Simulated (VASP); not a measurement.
Method: PW91 GGA, VASP's PBE PAW potentials (set 64) (plane waves; VASP 6.6.1).

A VASP calculation is set up with these files.

### INCAR
```
SYSTEM=Cu3Au
PREC=Accurate; ENCUT=520; LREAL=.FALSE.
LASPH=.TRUE.
EDIFF=1E-7; NELM=100; ALGO=Normal
LMAXMIX=6
ISMEAR=1; SIGMA=0.1
GGA=91
ISIF=2
LWAVE=.FALSE.; LCHARG=.FALSE.
```

POSCAR:
```
Cu3Au
1.0
  3.7087007742   0.0000000000   0.0000000000
  0.0000000000   3.7087007742   0.0000000000
  0.0000000000   0.0000000000   3.7087007742
Cu Au
3 1
Cartesian
  0.0000000000   1.8543503871   1.8543503871
  1.8543503871   0.0000000000   1.8543503871
  1.8543503871   1.8543503871   0.0000000000
  0.0000000000   0.0000000000   0.0000000000
```

### KPOINTS
```
Regular mesh
0
G
8 8 8
```

POTCAR, in this order: Cu Au (PBE.64 set). Program: vasp_std.

Output of the run:

### OSZICAR
```
       N       E                     dE             d eps       ncg     rms          rms(c)
DAV:   1     0.353897055173E+03    0.35390E+03   -0.20807E+04  1908   0.279E+03
DAV:   2     0.154857585955E+02   -0.33841E+03   -0.32942E+03  1826   0.443E+02
DAV:   3    -0.162371261909E+02   -0.31723E+02   -0.30591E+02  2190   0.176E+02
DAV:   4    -0.172149338985E+02   -0.97781E+00   -0.96794E+00  2464   0.343E+01
DAV:   5    -0.172275062477E+02   -0.12572E-01   -0.12564E-01  2676   0.322E+00    0.160E+01
DAV:   6    -0.154413756539E+02    0.17861E+01   -0.24241E+01  2050   0.111E+02    0.685E+00
DAV:   7    -0.145695462021E+02    0.87183E+00   -0.62164E+00  2256   0.810E+01    0.525E+00
DAV:   8    -0.145303945769E+02    0.39152E-01   -0.38203E-01  2704   0.101E+01    0.324E+00
DAV:   9    -0.145221883171E+02    0.82063E-02   -0.21353E-01  2788   0.113E+01    0.158E+00
DAV:  10    -0.145041632268E+02    0.18025E-01   -0.92363E-02  2980   0.799E+00    0.176E-01
DAV:  11    -0.145047679548E+02   -0.60473E-03   -0.82510E-03  2458   0.100E+00    0.184E-01
DAV:  12    -0.145046155463E+02    0.15241E-03   -0.40130E-04  2772   0.269E-01    0.435E-02
DAV:  13    -0.145046044291E+02    0.11117E-04   -0.12930E-04  2696   0.131E-01    0.534E-03
DAV:  14    -0.145046040350E+02    0.39417E-06   -0.67533E-06  2098   0.318E-02    0.269E-03
DAV:  15    -0.145046038995E+02    0.13544E-06   -0.14578E-07  1158   0.456E-03    0.225E-03
DAV:  16    -0.145046037941E+02    0.10536E-06   -0.10583E-07  1012   0.925E-03    0.104E-03
DAV:  17    -0.145046037922E+02    0.19554E-08   -0.23733E-07  1446   0.401E-03
   1 F= -.14504604E+02 E0= -.14503887E+02  d E =-.214994E-02
```

File OUTCAR:
```
------------------------ aborting loop because EDIFF is reached ----------------------------------------
  FORCE on cell =-STRESS in cart. coord.  units (eV):
  Direction    XX          YY          ZZ          XY          YZ          ZX
  --------------------------------------------------------------------------------------
  Total        3.4460489      3.4460489      3.4460489      0.0000000     -0.0000000      0.0000000
  in kB      108.2347274    108.2347274    108.2347274      0.0000000     -0.0000000      0.0000000
  external PRESSURE =     108.2347274 kB  Pullay stress =       0.0000000 kB
  volume of cell :       51.01
      direct lattice vectors                 reciprocal lattice vectors
     3.708700774  0.000000000  0.000000000     0.269636204  0.000000000  0.000000000
     0.000000000  3.708700774  0.000000000     0.000000000  0.269636204  0.000000000
     0.000000000  0.000000000  3.708700774     0.000000000  0.000000000  0.269636204
  FREE ENERGIE OF THE ION-ELECTRON SYSTEM (eV)
  ---------------------------------------------------
  free  energy   TOTEN  =       -14.5046037922 eV

  energy  without entropy=      -14.5024538557  energy(sigma->0) =      -14.50388715
```
(Selected blocks of OUTCAR.)

### OUTCAR
```
 val. band max:        8.7864844801   @ k =   0.2500   0.2500   0.0000

 cond. band min:       8.8206298009   @ k =   0.3750   0.3750   0.2500


 Fermi energy:         8.7897038608

 k-point     1 :       0.0000    0.0000    0.0000
  band No.  band energies     occupation
      1      -1.2026      2.00000
      2       2.0506      2.00000
      3       2.0506      2.00000
      4       2.9092      2.00000
      5       2.9092      2.00000
      6       2.9092      2.00000
      7       3.9400      2.00000
      8       5.4431      2.00000
      9       5.4431      2.00000
     10       5.4431      2.00000
     11       6.3452      2.00000
     12       6.3452      2.00000
     13       6.9497      2.00000
     14       7.0099      2.00000
     15       7.0099      2.00000
     16       7.1050      2.00000
     17       7.1050      2.00000
     18       7.1050      2.00000
     19       7.2868      2.00000
     20       7.2868      2.00000
     21       7.2868      2.00000
     22       9.9331     -0.00000
     23       9.9331     -0.00000
     24       9.9331     -0.00000
     25      14.9145      0.00000
     26      16.5124      0.00000

 k-point     2 :       0.1250    0.0000    0.0000
  band No.  band energies     occupation
      1      -1.0100      2.00000
      2       2.1236      2.00000
      3       2.1456      2.00000
      4       2.9494      2.00000
      5       2.9581      2.00000
      6       2.9581      2.00000
      7       3.9882      2.00000
      8       5.3900      2.00000
      9       5.4817      2.00000
     10       5.4817      2.00000
     11       6.2790      2.00000
     12       6.3687      2.00000
     13       6.8108      2.00000
     14       6.8108      2.00000
     15       6.8912      2.00000
     16       6.9248      2.00000
     17       6.9668      2.00000
     18       7.0929      2.00000
     19       7.0929      2.00000
     20       7.1051      2.00000
     21       7.2863      2.00000
     22       8.9288     -0.06419
...
```

Unless said otherwise, spin-orbit coupling is left out, though it shifts the bands of the heavy elements here.

The compound is Cu3Au in the L1_2 structure. This cell is one point of a volume scan, at 0.94 of the reference volume.
